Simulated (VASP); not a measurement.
Here is the system:

```
Ti
1.0
    4.65066     0.00000     0.00000
    0.00000     2.93389     0.00000
    0.00000     0.00000    30.16304
Ti
12
Cartesian
  1.16267   1.46695   9.20201
  3.48800   0.00000   8.38116
  1.16267   0.00000  11.69499
  3.48800   1.46695  10.80706
  1.16267   1.46695  14.23806
  3.48800   0.00000  13.36427
  1.16267   0.00000  16.79876
  3.48800   1.46695  15.92498
  1.16267   1.46695  19.35598
  3.48800   0.00000  18.46805
  1.16267   0.00000  21.78188
  3.48800   1.46695  20.96103
```

Calculation: PBE GGA, VASP's PBE PAW potentials (set 64) (plane waves; VASP). Run with PREC = Normal, 400 eV cut-off, 6×9×1 Γ-centred mesh, first-order Methfessel-Paxton smearing of 0.10 eV, potentials Ti_sv.

Problem. Predict the energy per atom (σ→0), band gap (on the k-mesh) with the smallest direct gap where there is one.

Solution. 
```yaml
band gap (on the k-mesh): none (metal, semimetal or under 0.01 eV)
energy per atom (σ→0): -7.541 eV/atom
```

Only differences to runs with the same potentials and settings are physical.

The cell is a thin slab with vacuum, built from Ti (hcp): (100) face.
